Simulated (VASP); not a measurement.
All values below come from PBEsol GGA, VASP's PBE PAW potentials (set 64) (plane waves; VASP).

VASP ran on this input.

### INCAR
```
SYSTEM = AgF
PREC = Accurate
ENCUT = 620
EDIFF = 1E-6
NELM = 100
ALGO = Normal
LREAL = .FALSE.
LASPH = .TRUE.
ISMEAR = 1
SIGMA = 0.1
GGA = PS
LMAXMIX = 4
LWAVE = .FALSE.
LCHARG = .FALSE.
IBRION = 2
ISIF = 3
NSW = 40
EDIFFG = -0.02
PSTRESS = 450
```

File POSCAR:
```
AgF
1.0
  0.0000000000   2.2244973904   2.2244973904
  2.2244973904   0.0000000000   2.2244973904
  2.2244973904   2.2244973904   0.0000000000
Ag F
1 1
direct
  1.0000000000   0.0000000000   1.0000000000
  0.5000000000   0.5000000000   0.5000000000
```

**KPOINTS**
```
Automatic mesh
0
Gamma
14 14 14
0 0 0
```

POTCAR, in this order: Ag F (PBE.64 set). Program: vasp_std.

The resulting files:

### OSZICAR
```
       N       E                     dE             d eps       ncg     rms          rms(c)
DAV:   1     0.119895373744E+03    0.11990E+03   -0.11498E+04  2736   0.161E+03
DAV:   2    -0.331665780125E+01   -0.12321E+03   -0.11526E+03  3024   0.334E+02
DAV:   3    -0.674624578669E+01   -0.34296E+01   -0.34189E+01  3009   0.596E+01
DAV:   4    -0.675859266079E+01   -0.12347E-01   -0.12347E-01  2889   0.376E+00
DAV:   5    -0.675865738392E+01   -0.64723E-04   -0.64723E-04  3019   0.278E-01    0.110E+01
DAV:   6    -0.622756030777E+01    0.53110E+00   -0.15906E+00  2839   0.206E+01    0.827E+00
DAV:   7    -0.620979211048E+01    0.17768E-01   -0.14910E-01  2734   0.596E+00    0.521E+00
DAV:   8    -0.620260371266E+01    0.71884E-02   -0.31665E-02  2819   0.218E+00    0.649E-01
DAV:   9    -0.620108367548E+01    0.15200E-02   -0.43081E-03  2844   0.110E+00    0.479E-02
DAV:  10    -0.620111948567E+01   -0.35810E-04   -0.28783E-04  2749   0.196E-01    0.396E-02
DAV:  11    -0.620111945839E+01    0.27285E-07   -0.45930E-06  2939   0.328E-02
   1 F= -.17715369E-01 E0= -.17821205E-01  d E =-.177154E-01
```

**OUTCAR**
```
------------------------ aborting loop because EDIFF is reached ----------------------------------------
  FORCE on cell =-STRESS in cart. coord.  units (eV):
  Direction    XX          YY          ZZ          XY          YZ          ZX
  --------------------------------------------------------------------------------------
  Total        6.1775530      6.1775530      6.1775530      0.0000000      0.0000000      0.0000000
  in kB      449.5741875    449.5741875    449.5741875      0.0000000      0.0000000      0.0000000
  external PRESSURE =      -0.4258125 kB  Pullay stress =     450.0000000 kB
  volume of cell :       22.02
      direct lattice vectors                 reciprocal lattice vectors
     0.000000000  2.224497390  2.224497390    -0.224769875  0.224769875  0.224769875
     2.224497390  0.000000000  2.224497390     0.224769875 -0.224769875  0.224769875
     2.224497390  2.224497390  0.000000000     0.224769875  0.224769875 -0.224769875
 POSITION                                       TOTAL-FORCE (eV/Angst)
 -----------------------------------------------------------------------------------
      0.00000      0.00000      0.00000         0.000000      0.000000      0.000000
      2.22450      2.22450      2.22450        -0.000000     -0.000000     -0.000000
 -----------------------------------------------------------------------------------
    total drift:                                0.000000      0.000000      0.000000
  FREE ENERGIE OF THE ION-ELECTRON SYSTEM (eV)
  ---------------------------------------------------
  free  energy   TOTEN  =        -6.2011194584 eV

  energy  without entropy=       -6.2014369671  energy(sigma->0) =       -6.20122529
  enthalpy is  TOTEN    =        -0.0177153688 eV   P V=        6.1834040896

 reached required accuracy - stopping structural energy minimisation
```
(Selected blocks of OUTCAR.)

The structure was generated: AgF was put into the rock salt type (Fm-3m), which need not be its known phase. It was relaxed first under an external pressure of 45 GPa.
